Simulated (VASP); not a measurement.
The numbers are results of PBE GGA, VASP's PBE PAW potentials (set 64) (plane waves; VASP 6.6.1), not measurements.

The input files of a VASP run:

### KPOINTS
```
Automatic mesh
0
Gamma
1 1 1
0 0 0
```

INCAR:
```
SYSTEM=In31P32
PREC=Normal; ENCUT=400; LREAL=Auto
LASPH=.TRUE.; ISYM=0; NELECT=251.0
EDIFF=1E-5; NELM=100; NELMIN=4
ALGO=Fast; LMAXMIX=4
ISMEAR=0; SIGMA=0.05
GGA=PE
ISPIN=2; MAGMOM=63*0.0476; NUPDOWN=3
IBRION=2; NSW=60; ISIF=2
EDIFFG=-0.03
LWAVE=.FALSE.; LCHARG=.FALSE.; LORBIT=10
```

**POSCAR**
```
In31P32
1.0
 11.9995217332   0.0000000000   0.0000000000
  0.0000000000  11.9995217332   0.0000000000
  0.0000000000   0.0000000000  11.9995217332
In P
31 32
direct
  0.5000000000   0.0000000000   0.0000000000
  0.7500000000   0.2500000000   0.0000000000
  0.7500000000   0.0000000000   0.2500000000
  0.0000000000   0.0000000000   0.0000000000
  0.2500000000   0.2500000000   0.0000000000
  0.5000000000   0.5000000000   0.0000000000
  0.7500000000   0.7500000000   0.0000000000
  0.2500000000   0.0000000000   0.2500000000
  0.5000000000   0.2500000000   0.2500000000
  0.7500000000   0.5000000000   0.2500000000
  0.5000000000   0.0000000000   0.5000000000
  0.7500000000   0.2500000000   0.5000000000
  0.7500000000   0.0000000000   0.7500000000
  0.0000000000   0.5000000000   0.0000000000
  0.2500000000   0.7500000000   0.0000000000
  0.0000000000   0.2500000000   0.2500000000
  0.2500000000   0.5000000000   0.2500000000
  0.5000000000   0.7500000000   0.2500000000
  0.0000000000   0.0000000000   0.5000000000
  0.2500000000   0.2500000000   0.5000000000
  0.7500000000   0.7500000000   0.5000000000
  0.2500000000   0.0000000000   0.7500000000
  0.5000000000   0.2500000000   0.7500000000
  0.7500000000   0.5000000000   0.7500000000
  0.0000000000   0.7500000000   0.2500000000
  0.0000000000   0.5000000000   0.5000000000
  0.2500000000   0.7500000000   0.5000000000
  0.0000000000   0.2500000000   0.7500000000
  0.2500000000   0.5000000000   0.7500000000
  0.5000000000   0.7500000000   0.7500000000
  0.0000000000   0.7500000000   0.7500000000
  0.6250000000   0.1250000000   0.1250000000
  0.8750000000   0.3750000000   0.1250000000
  0.8750000000   0.1250000000   0.3750000000
  0.1250000000   0.1250000000   0.1250000000
  0.3750000000   0.3750000000   0.1250000000
  0.6250000000   0.6250000000   0.1250000000
  0.8750000000   0.8750000000   0.1250000000
  0.3750000000   0.1250000000   0.3750000000
  0.6253970000   0.3789800000   0.3783840000
  0.8750000000   0.6250000000   0.3750000000
  0.6250000000   0.1250000000   0.6250000000
  0.8750000000   0.3750000000   0.6250000000
  0.8750000000   0.1250000000   0.8750000000
  0.1250000000   0.6250000000   0.1250000000
  0.3750000000   0.8750000000   0.1250000000
  0.1250000000   0.3750000000   0.3750000000
  0.3759010000   0.6266260000   0.3753440000
  0.6250000000   0.8750000000   0.3750000000
  0.1250000000   0.1250000000   0.6250000000
  0.3760340000   0.3789900000   0.6264110000
  0.6245470000   0.6226530000   0.6282850000
  0.8750000000   0.8750000000   0.6250000000
  0.3750000000   0.1250000000   0.8750000000
  0.6250000000   0.3750000000   0.8750000000
  0.8750000000   0.6250000000   0.8750000000
  0.1250000000   0.8750000000   0.3750000000
  0.1250000000   0.6250000000   0.6250000000
  0.3750000000   0.8750000000   0.6250000000
  0.1250000000   0.3750000000   0.8750000000
  0.3750000000   0.6250000000   0.8750000000
  0.6250000000   0.8750000000   0.8750000000
  0.1250000000   0.8750000000   0.8750000000
```

POTCAR, in this order: In P (PBE.64 set). Program: vasp_gam.

Output of the run:

### OUTCAR
```
 ion  position               nearest neighbor table
   1  0.500  0.000  0.000-  32 2.60  46 2.60  54 2.60  62 2.60
   2  0.750  0.250  0.000-  32 2.60  33 2.60  44 2.60  55 2.60
   3  0.750  0.000  0.250-  32 2.60  34 2.60  38 2.60  49 2.60
   4  0.000  0.000  0.000-  35 2.60  38 2.60  44 2.60  63 2.60
   5  0.250  0.250  0.000-  35 2.60  36 2.60  54 2.60  60 2.60
   6  0.500  0.500  0.000-  36 2.60  37 2.60  55 2.60  61 2.60
   7  0.750  0.750  0.000-  37 2.60  38 2.60  56 2.60  62 2.60
   8  0.250  0.000  0.250-  35 2.60  39 2.60  46 2.60  57 2.60
   9  0.500  0.250  0.250-  32 2.60  36 2.60  39 2.60  40 2.65
  10  0.750  0.500  0.250-  40 2.59  37 2.60  33 2.60  41 2.60
  11  0.500  0.000  0.500-  39 2.60  42 2.60  49 2.60  59 2.60
  12  0.750  0.250  0.500-  34 2.60  42 2.60  43 2.60  40 2.60
  13  0.750  0.000  0.750-  42 2.60  44 2.60  53 2.60  62 2.60
  14  0.000  0.500  0.000-  33 2.60  45 2.60  56 2.60  60 2.60
  15  0.250  0.750  0.000-  45 2.60  46 2.60  61 2.60  63 2.60
  16  0.000  0.250  0.250-  33 2.60  34 2.60  35 2.60  47 2.60
  17  0.250  0.500  0.250-  36 2.60  45 2.60  47 2.60  48 2.62
  18  0.500  0.750  0.250-  48 2.58  46 2.60  37 2.60  49 2.60
  19  0.000  0.000  0.500-  34 2.60  50 2.60  53 2.60  57 2.60
  20  0.250  0.250  0.500-  39 2.60  47 2.60  50 2.60  51 2.64
  21  0.750  0.750  0.500-  41 2.60  49 2.60  53 2.60  52 2.64
  22  0.250  0.000  0.750-  50 2.60  54 2.60  59 2.60  63 2.60
  23  0.500  0.250  0.750-  42 2.60  54 2.60  55 2.60  51 2.61
  24  0.750  0.500  0.750-  52 2.56  43 2.60  55 2.60  56 2.60
...
```

**OSZICAR**
```
...
DAV:   1    -0.263243673310E+03   -0.27867E-04   -0.20233E-03   760   0.746E-02    0.291E-02
RMM:   2    -0.263243687444E+03   -0.14133E-04   -0.16594E-04   615   0.252E-02    0.809E-03
RMM:   3    -0.263243689320E+03   -0.18760E-05   -0.30412E-05   429   0.116E-02    0.642E-03
RMM:   4    -0.263243689552E+03   -0.23255E-06   -0.60265E-06   368   0.510E-03
   4 F= -.26324369E+03 E0= -.26320535E+03  d E =-.650441E-01  mag=     3.0000
       N       E                     dE             d eps       ncg     rms          rms(c)
DAV:   1    -0.263247557092E+03   -0.38678E-02   -0.74820E-02   688   0.475E-01    0.168E-01
RMM:   2    -0.263248005556E+03   -0.44846E-03   -0.55442E-03   632   0.154E-01    0.452E-02
RMM:   3    -0.263248098570E+03   -0.93014E-04   -0.10999E-03   670   0.723E-02    0.359E-02
RMM:   4    -0.263248102589E+03   -0.40185E-05   -0.17769E-04   658   0.309E-02    0.290E-02
RMM:   5    -0.263248093797E+03    0.87918E-05   -0.67274E-05   603   0.166E-02
   5 F= -.26324809E+03 E0= -.26320981E+03  d E =-.440424E-02  mag=     3.0000
       N       E                     dE             d eps       ncg     rms          rms(c)
DAV:   1    -0.263249764300E+03   -0.16617E-02   -0.21335E-01   688   0.803E-01    0.288E-01
RMM:   2    -0.263251049899E+03   -0.12856E-02   -0.16034E-02   632   0.262E-01    0.780E-02
RMM:   3    -0.263251336770E+03   -0.28687E-03   -0.32873E-03   672   0.124E-01    0.615E-02
RMM:   4    -0.263251351194E+03   -0.14424E-04   -0.52308E-04   677   0.529E-02    0.496E-02
RMM:   5    -0.263251327299E+03    0.23895E-04   -0.19198E-04   633   0.282E-02    0.202E-02
RMM:   6    -0.263251336352E+03   -0.90531E-05   -0.78500E-05   610   0.162E-02
   6 F= -.26325134E+03 E0= -.26321319E+03  d E =-.764680E-02  mag=     3.0000
       N       E                     dE             d eps       ncg     rms          rms(c)
DAV:   1    -0.263253665912E+03   -0.23386E-02   -0.24125E-01   688   0.776E-01    0.225E-01
RMM:   2    -0.263255054477E+03   -0.13886E-02   -0.14840E-02   632   0.244E-01    0.563E-02
RMM:   3    -0.263255349236E+03   -0.29476E-03   -0.28869E-03   646   0.114E-01    0.598E-02
RMM:   4    -0.263255389437E+03   -0.40201E-04   -0.57592E-04   723   0.509E-02    0.585E-02
RMM:   5    -0.263255362325E+03    0.27112E-04   -0.81778E-05   560   0.208E-02    0.432E-02
RMM:   6    -0.263255352342E+03    0.99830E-05   -0.19565E-04   625   0.194E-02    0.127E-02
RMM:   7    -0.263255349222E+03    0.31199E-05   -0.17796E-05   401   0.929E-03
   7 F= -.26325535E+03 E0= -.26321717E+03  d E =-.401287E-02  mag=     3.0000
       N       E                     dE             d eps       ncg     rms          rms(c)
DAV:   1    -0.263252544984E+03    0.28074E-02   -0.65650E-01   644   0.128E+00    0.371E-01
RMM:   2    -0.263256329235E+03   -0.37843E-02   -0.40190E-02   632   0.401E-01    0.923E-02
RMM:   3    -0.263257109149E+03   -0.77991E-03   -0.76804E-03   644   0.187E-01    0.974E-02
RMM:   4    -0.263257217904E+03   -0.10876E-03   -0.15609E-03   728   0.836E-02    0.964E-02
RMM:   5    -0.263257145321E+03    0.72583E-04   -0.21976E-04   624   0.339E-02    0.712E-02
RMM:   6    -0.263257115047E+03    0.30274E-04   -0.48607E-04   642   0.309E-02    0.194E-02
RMM:   7    -0.263257110576E+03    0.44715E-05   -0.46104E-05   500   0.150E-02
   8 F= -.26325711E+03 E0= -.26321888E+03  d E =-.577422E-02  mag=     3.0000
       N       E                     dE             d eps       ncg     rms          rms(c)
DAV:   1    -0.263257963894E+03   -0.84885E-03   -0.24185E-01   720   0.736E-01    0.199E-01
RMM:   2    -0.263259348375E+03   -0.13845E-02   -0.14154E-02   632   0.230E-01    0.544E-02
RMM:   3    -0.263259636693E+03   -0.28832E-03   -0.27185E-03   653   0.107E-01    0.563E-02
RMM:   4    -0.263259674189E+03   -0.37496E-04   -0.53567E-04   692   0.471E-02    0.538E-02
RMM:   5    -0.263259651884E+03    0.22305E-04   -0.82061E-05   549   0.202E-02    0.432E-02
RMM:   6    -0.263259633862E+03    0.18022E-04   -0.12880E-04   576   0.160E-02    0.122E-02
RMM:   7    -0.263259636589E+03   -0.27274E-05   -0.26381E-05   423   0.914E-03
   9 F= -.26325964E+03 E0= -.26322134E+03  d E =-.252601E-02  mag=     3.0000
       N       E                     dE             d eps       ncg     rms          rms(c)
DAV:   1    -0.263258139020E+03    0.14948E-02   -0.30055E-01   656   0.821E-01    0.224E-01
RMM:   2    -0.263259854022E+03   -0.17150E-02   -0.17614E-02   632   0.257E-01    0.612E-02
RMM:   3    -0.263260218736E+03   -0.36471E-03   -0.34236E-03   655   0.119E-01    0.626E-02
RMM:   4    -0.263260264864E+03   -0.46129E-04   -0.66045E-04   702   0.524E-02    0.592E-02
RMM:   5    -0.263260236050E+03    0.28814E-04   -0.10038E-04   564   0.223E-02    0.464E-02
RMM:   6    -0.263260216931E+03    0.19119E-04   -0.17370E-04   592   0.184E-02    0.130E-02
RMM:   7    -0.263260218980E+03   -0.20489E-05   -0.25800E-05   421   0.981E-03
  10 F= -.26326022E+03 E0= -.26322186E+03  d E =-.310840E-02  mag=     3.0000
       N       E                     dE             d eps       ncg     rms          rms(c)
DAV:   1    -0.263261523324E+03   -0.13064E-02   -0.11454E-01   704   0.559E-01    0.180E-01
RMM:   2    -0.263262225808E+03   -0.70248E-03   -0.77693E-03   632   0.181E-01    0.458E-02
RMM:   3    -0.263262364115E+03   -0.13831E-03   -0.14521E-03   646   0.847E-02    0.394E-02
RMM:   4    -0.263262382713E+03   -0.18598E-04   -0.30103E-04   702   0.385E-02    0.378E-02
RMM:   5    -0.263262366100E+03    0.16612E-04   -0.61744E-05   578   0.174E-02    0.201E-02
RMM:   6    -0.263262369102E+03   -0.30019E-05   -0.73139E-05   553   0.131E-02
  11 F= -.26326237E+03 E0= -.26322398E+03  d E =-.215012E-02  mag=     3.0000
       N       E                     dE             d eps       ncg     rms          rms(c)
DAV:   1    -0.263262263584E+03    0.10252E-03   -0.45876E-02   704   0.355E-01    0.117E-01
RMM:   2    -0.263262547980E+03   -0.28440E-03   -0.32149E-03   632   0.116E-01    0.303E-02
RMM:   3    -0.263262609608E+03   -0.61628E-04   -0.63764E-04   663   0.550E-02    0.266E-02
RMM:   4    -0.263262616328E+03   -0.67198E-05   -0.11664E-04   614   0.243E-02    0.241E-02
RMM:   5    -0.263262609554E+03    0.67742E-05   -0.29216E-05   429   0.117E-02
  12 F= -.26326261E+03 E0= -.26322421E+03  d E =-.239057E-02  mag=     3.0000
       N       E                     dE             d eps       ncg     rms          rms(c)
DAV:   1    -0.263263019480E+03   -0.40315E-03   -0.50908E-02   688   0.388E-01    0.130E-01
RMM:   2    -0.263263322353E+03   -0.30287E-03   -0.36369E-03   632   0.125E-01    0.317E-02
RMM:   3    -0.263263395522E+03   -0.73169E-04   -0.78066E-04   681   0.594E-02    0.306E-02
RMM:   4    -0.263263398517E+03   -0.29947E-05   -0.10972E-04   605   0.247E-02    0.258E-02
RMM:   5    -0.263263390227E+03    0.82896E-05   -0.31733E-05   441   0.123E-02
  13 F= -.26326339E+03 E0= -.26322498E+03  d E =-.780674E-03  mag=     3.0000
       N       E                     dE             d eps       ncg     rms          rms(c)
DAV:   1    -0.263263369990E+03    0.28528E-04   -0.54750E-03   736   0.127E-01    0.447E-02
RMM:   2    -0.263263398573E+03   -0.28584E-04   -0.39671E-04   632   0.411E-02    0.125E-02
RMM:   3    -0.263263407562E+03   -0.89883E-05   -0.99569E-05   640   0.205E-02    0.104E-02
RMM:   4    -0.263263407967E+03   -0.40541E-06   -0.12915E-05   380   0.856E-03
  14 F= -.26326341E+03 E0= -.26322499E+03  d E =-.798413E-03  mag=     3.0000
       N       E                     dE             d eps       ncg     rms          rms(c)
DAV:   1    -0.263263606016E+03   -0.19845E-03   -0.34158E-02   672   0.324E-01    0.109E-01
RMM:   2    -0.263263818521E+03   -0.21251E-03   -0.25144E-03   632   0.105E-01    0.265E-02
RMM:   3    -0.263263868060E+03   -0.49539E-04   -0.53544E-04   684   0.497E-02    0.261E-02
RMM:   4    -0.263263867734E+03    0.32597E-06   -0.69663E-05   580   0.204E-02
  15 F= -.26326387E+03 E0= -.26322544E+03  d E =-.459767E-03  mag=     3.0000
```

OUTCAR:
```
------------------------ aborting loop because EDIFF is reached ----------------------------------------
  FORCE on cell =-STRESS in cart. coord.  units (eV):
  Direction    XX          YY          ZZ          XY          YZ          ZX
  --------------------------------------------------------------------------------------
  Total      -19.2955598    -19.2484415    -19.2928569     -0.0380677      0.0050675      0.0044827
  in kB      -17.8927113    -17.8490187    -17.8902049     -0.0353001      0.0046990      0.0041568
  external PRESSURE =     -17.8773116 kB  Pullay stress =       0.0000000 kB
  volume of cell :     1727.79
      direct lattice vectors                 reciprocal lattice vectors
    11.999521733  0.000000000  0.000000000     0.083336655  0.000000000  0.000000000
     0.000000000 11.999521733  0.000000000     0.000000000  0.083336655  0.000000000
     0.000000000  0.000000000 11.999521733     0.000000000  0.000000000  0.083336655
  FREE ENERGIE OF THE ION-ELECTRON SYSTEM (eV)
  ---------------------------------------------------
  free  energy   TOTEN  =      -263.2638677339 eV

  energy  without entropy=     -263.1870173136  energy(sigma->0) =     -263.22544252

 total charge

# of ion       s       p       d       tot
------------------------------------------
    1        1.170   1.332   0.203   2.706
    2        1.161   1.354   0.209   2.725
    3        1.161   1.355   0.210   2.725
    4        1.161   1.360   0.211   2.732
    5        1.161   1.356   0.210   2.727
    6        1.159   1.341   0.207   2.707
    7        1.161   1.352   0.209   2.722
    8        1.161   1.354   0.210   2.725
    9        1.165   1.342   0.205   2.712
   10        1.165   1.342   0.205   2.712
   11        1.159   1.343   0.207   2.710
   12        1.165   1.342   0.206   2.713
   13        1.161   1.354   0.210   2.726
   14        1.170   1.330   0.203   2.703
   15        1.161   1.353   0.209   2.724
   16        1.161   1.355   0.210   2.726
   17        1.165   1.343   0.206   2.713
   18        1.165   1.342   0.206   2.713
   19        1.171   1.332   0.203   2.706
   20        1.165   1.343   0.206   2.714
   21        1.165   1.343   0.206   2.713
   22        1.161   1.353   0.209   2.724
   23        1.165   1.342   0.206   2.712
   24        1.164   1.341   0.205   2.711
   25        1.161   1.353   0.209   2.724
   26        1.159   1.342   0.207   2.708
   27        1.165   1.341   0.205   2.711
   28        1.161   1.354   0.209   2.725
   29        1.165   1.339   0.205   2.708
   30        1.164   1.339   0.205   2.709
   31        1.161   1.353   0.209   2.723
   32        1.035   1.452   0.000   2.487
   33        1.035   1.452   0.000   2.487
   34        1.035   1.452   0.000   2.487
   35        1.031   1.461   0.000   2.492
   36        1.029   1.461   0.000   2.490
   37        1.029   1.460   0.000   2.489
   38        1.031   1.460   0.000   2.491
   39        1.029   1.461   0.000   2.490
   40        1.068   1.373   0.000   2.441
   41        1.029   1.461   0.000   2.490
   42        1.029   1.461   0.000   2.490
   43        1.029   1.460   0.000   2.489
   44        1.031   1.460   0.000   2.491
   45        1.035   1.452   0.000   2.486
   46        1.035   1.452   0.000   2.487
   47        1.029   1.461   0.000   2.490
   48        1.067   1.374   0.000   2.441
   49        1.029   1.461   0.000   2.490
   50        1.035   1.452   0.000   2.487
   51        1.068   1.374   0.000   2.441
   52        1.067   1.374   0.000   2.441
   53        1.035   1.452   0.000   2.487
   54        1.035   1.452   0.000   2.487
   55        1.029   1.460   0.000   2.489
   56        1.035   1.452   0.000   2.487
   57        1.035   1.451   0.000   2.486
   58        1.029   1.460   0.000   2.489
   59        1.029   1.460   0.000   2.490
   60        1.035   1.452   0.000   2.487
   61        1.029   1.459   0.000   2.488
   62        1.035   1.451   0.000   2.486
   63        1.031   1.460   0.000   2.491
--------------------------------------------------
tot         69.222  88.011   6.419 163.652

 magnetization (x)

# of ion       s       p       d       tot
------------------------------------------
    1       -0.004   0.012   0.007   0.015
    2       -0.002   0.000   0.004   0.002
    3       -0.002   0.000   0.004   0.002
    4       -0.001   0.001   0.003   0.003
    5       -0.002   0.000   0.004   0.002
    6       -0.001   0.005   0.004   0.008
    7       -0.002   0.000   0.004   0.002
    8       -0.002   0.000   0.004   0.002
    9       -0.004   0.007   0.009   0.012
   10       -0.004   0.008   0.009   0.013
   11       -0.001   0.005   0.004   0.008
   12       -0.004   0.008   0.009   0.012
   13       -0.002   0.000   0.004   0.002
   14       -0.004   0.012   0.007   0.015
   15       -0.002   0.000   0.004   0.002
   16       -0.002  -0.000   0.004   0.002
   17       -0.004   0.007   0.009   0.012
   18       -0.004   0.007   0.009   0.012
...
```
(Selected blocks of OUTCAR.)

**CONTCAR**
```
In31P32
   1.00000000000000
    11.9995217331999999    0.0000000000000000    0.0000000000000000
     0.0000000000000000   11.9995217331999999    0.0000000000000000
     0.0000000000000000    0.0000000000000000   11.9995217331999999
  In              P
    31    32
Direct
     0.4999861492196285    0.0005291248244349    0.9999918349693456
     0.7500848143204847    0.2497301190369388    0.0004866004253230
     0.7500221277296005    0.9997322993886858    0.2505063635102283
     0.0000026887752449    0.0001682695404167    0.0001849676515344
     0.2502676089455729    0.2502431918919188    0.0003425457534852
     0.5001075883048901    0.4997810212708245    0.0002632151307797
     0.7501485548402053    0.7498033658889947    0.9998697874793239
     0.2501116217287779    0.0005490173214430    0.2502485375777442
     0.5013647694302502    0.2524554050282518    0.2524818837796438
     0.7474758145925057    0.4986982349546568    0.2523368899406139
     0.5002388961964896    0.0001930443310157    0.5001023954693112
     0.7476540836747200    0.2525918913781791    0.4987145403106956
     0.7498238099597263    0.0004868375845792    0.7497636933223183
     0.0000029389741474    0.5000344053159196    0.0004565468952833
     0.2499962980647054    0.7503614399531074    0.0003823499027001
     0.0004250908773412    0.2501505083253380    0.2502145841969299
     0.2523086341911424    0.5012494088384937    0.2522803983662817
     0.4988813074353823    0.7479790362870262    0.2520140005484937
     0.9997259327975632    0.0005016169960696    0.5001647909250271
     0.2523804285315150    0.2523761949989687    0.5011890534690074
     0.7479629979488700    0.7476608736113008    0.5010477754544164
     0.2502228013452554    0.9996640802377870    0.7501501499092103
     0.4989445236262744    0.2524288137266288    0.7477459388523331
     0.7477913756172248    0.5006990129715270    0.7478328395701819
     0.9997564762200364    0.7502374053495240    0.2503942132464386
     0.9999444395718492    0.4996637020938428    0.4999261271080461
     0.2519820310005652    0.7479992805612722    0.4989341340212866
     0.0005563047997479    0.2499262580340913    0.7502862368851348
     0.2522892768703336    0.4990161772169110    0.7477367961530834
     0.5010392567079454    0.7481101624329558    0.7481696258811884
     0.9997608551146641    0.7501241253849431    0.7499179105565955
     0.6252582699144678    0.1252238140497199    0.1259167652831848
     0.8745558290902743    0.3747695547845584    0.1257650878646885
     0.8744949196800719    0.1257565222004293    0.3748374019775062
     0.1249915508844186    0.1250726647248206    0.1248153496092450
     0.3747973610257311    0.3747861872627641    0.1255936660382748
     0.6253917622412070    0.6252902723332888    0.1252933287857918
     0.8750618447930181    0.8752489347524741    0.1248828294831002
     0.3749755722311059    0.1255126293524819    0.3749587273693643
     0.6208082074206382    0.3792519591304204    0.3792538459630208
     0.8745958207750502    0.6250509929312170    0.3747544322879586
     0.6253052827510650    0.1256904942973503    0.6250570740120627
     0.8750257660296303    0.3744174349295025    0.6253886289759882
     0.8752259562212146    0.1249325629449812    0.8751934792080784
     0.1253300365650256    0.6254255072739883    0.1257653957465818
     0.3749474510427825    0.8750848283912817    0.1256136413874818
     0.1255442624920377    0.3748335330267610    0.3749043456577839
     0.3784287189707361    0.6219054829024773    0.3784099356584884
     0.6250299551555933    0.8745439250814359    0.3750187366414630
     0.1257096814721627    0.1253995321723881    0.6252186762051749
     0.3787360892885640    0.3787775094750623    0.6213914701985359
     0.6216562643298081    0.6217170394659131    0.6218854450168587
     0.8743240138853876    0.8747518933470403    0.6251027878914094
     0.3747988282180135    0.1257014115638715    0.8745038857401961
     0.6253248568417215    0.3744786210586054    0.8751842669423410
     0.8745320070882386    0.6248110555418539    0.8744188053952824
     0.1253801702574825    0.8750068967580918    0.3749432501256318
     0.1250905768958102    0.6253927256353774    0.6251803463036102
     0.3749156623592299    0.8747786502607245    0.6252197671541074
     0.1257206495254585    0.3750640290839377    0.8747481667880558
     0.3746155829369122    0.6253649362325201    0.8752072895891394
     0.6253769826274370    0.8749373697858531    0.8746160198985642
     0.1246695695770414    0.8751257044727636    0.8752444235390344
```

The cell is charged, with a uniform compensating background. The supercell is sampled at Γ alone, which is coarse: total energies, pressure and levels can be off, energies of defects by several tenths of an eV.

The cell is a supercell with a defect, built from InP (zinc blende): vac_In, charge +2. Its total moment is held at 3 μB (NUPDOWN=3), so this is an imposed high-spin state, not a search for the ground state: a state with a single unpaired electron is also possible and may lie lower.
